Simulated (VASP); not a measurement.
These are LDA (Ceperley-Alder, Perdew-Zunger), VASP's LDA PAW potentials (set 64) (plane waves; VASP 6.6.1) values and carry that method's errors.

Input for VASP

### KPOINTS
```
K-points
0
Gamma
 8 8 8
0 0 0
```

### INCAR
```
LCHARG = .FALSE.
PREC = Accurate
LMAXMIX = 4   # l cut-off of mixed one-centre charges
NELM = 100   # most electronic steps
LWAVE = .FALSE.
LASPH = .TRUE.
ISMEAR = 0
ISIF = 2
ALGO = Normal   # blocked Davidson
LREAL = .FALSE.   # projection in real space or not
SIGMA = 0.05
EDIFF = 1E-7   # SCF stop (eV)
SYSTEM = AlSb
ENCUT = 520   # plane-wave cut-off (eV)
```

### POSCAR
```
AlSb
1
    0.0000000000     3.1203077572     3.1203077572
    3.1203077572     0.0000000000     3.1203077572
    3.1203077572     3.1203077572     0.0000000000
Al Sb
1 1
Direct
  0.0000000000   0.0000000000   0.0000000000
  0.2500000000   0.2500000000   0.2500000000
```

POTCAR, in this order: Al Sb (LDA.64 set). Program: vasp_std.

Unless said otherwise, spin-orbit coupling is left out, though it shifts the bands of the heavy elements here.

### Question
Estimate the energy per atom (σ→0), pressure, band gap (on the k-mesh).

### Answer

```yaml
energy per atom (σ→0): -4.624 eV/atom
band gap (on the k-mesh): 1.08 eV
pressure: -2.89 GPa
```

**OSZICAR**
```
...
DAV:   6    -0.928830110496E+01    0.10580E+00   -0.13247E-01   528   0.163E+00    0.201E+00
DAV:   7    -0.924941805141E+01    0.38883E-01   -0.10674E-01   552   0.158E+00    0.434E-01
DAV:   8    -0.924838759259E+01    0.10305E-02   -0.71988E-03   480   0.485E-01    0.976E-02
DAV:   9    -0.924843308150E+01   -0.45489E-04   -0.32775E-04   592   0.131E-01    0.229E-02
DAV:  10    -0.924843709620E+01   -0.40147E-05   -0.52830E-06   640   0.158E-02    0.134E-02
DAV:  11    -0.924844085403E+01   -0.37578E-05   -0.20516E-06   536   0.102E-02    0.322E-03
DAV:  12    -0.924844080182E+01    0.52211E-07   -0.29087E-07   520   0.253E-03
   1 F= -.92484408E+01 E0= -.92484408E+01  d E =-.773917E-15
```

The compound is AlSb in the zinc blende structure. This cell is one point of a volume scan, at 1.06 of the reference volume.
